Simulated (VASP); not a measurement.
A run of VASP 6.6.1 is set up as follows.

Contents of INCAR:

```
PREC = Accurate
ENCUT = 520
EDIFF = 1E-6
ISMEAR = 0
SIGMA = 0.05
LREAL = F
LASPH = T
NELM = 80
ALGO = Fast
ISIF = 2
LWAVE = F
LCHARG = F
GGA = RP
IBRION = 2
NSW = 60
EDIFFG = -0.01
```

KPOINTS

```
Automatic mesh
0
Gamma
  7 7 7
```

The input POSCAR:

```
YReS
1.0
    3.8891707800      0.0000000000      0.0000000000
    0.0000000000      3.8891707800      0.0000000000
    0.0000000000      0.0000000000      3.9691365600
Y Re S
1 1 1
Direct
    0.0000000000      0.0000000000      0.0000000000
    0.5000000000      0.5000000000      0.5000000000
    0.5000000000      0.5000000000      0.0000000000
```

Potentials or basis: VASP PAW PBE potentials, release 64 (Y_sv, Re, S).

Run with:

```sh
$ cat potpaw_PBE.64/Y_sv/POTCAR potpaw_PBE.64/Re/POTCAR potpaw_PBE.64/S/POTCAR > POTCAR
$ mpirun -np 1 vasp_std > vasp.out
```

Task: Predict the band gap on the k mesh.

Result: None (metal or under the smearing width).

Stress tensor (GPa, compression positive):
```
-0.39  0.00  0.00
 0.00 -0.39  0.00
 0.00  0.00 85.18
```

Caveat: the relaxation stopped at its first step, so nothing moved; the pressure on the cell as given is tens of GPa; the PAW data sets were made with another functional, which shifts forces and pressure a little. Spin-orbit coupling is left out, which matters for the levels of Re.

Timing: the RPBE relaxation behind this (3 atoms in its input) needed 69 s on one MPI rank of AMD EPYC 9R45 (Zen 5). The host was shared with other jobs.
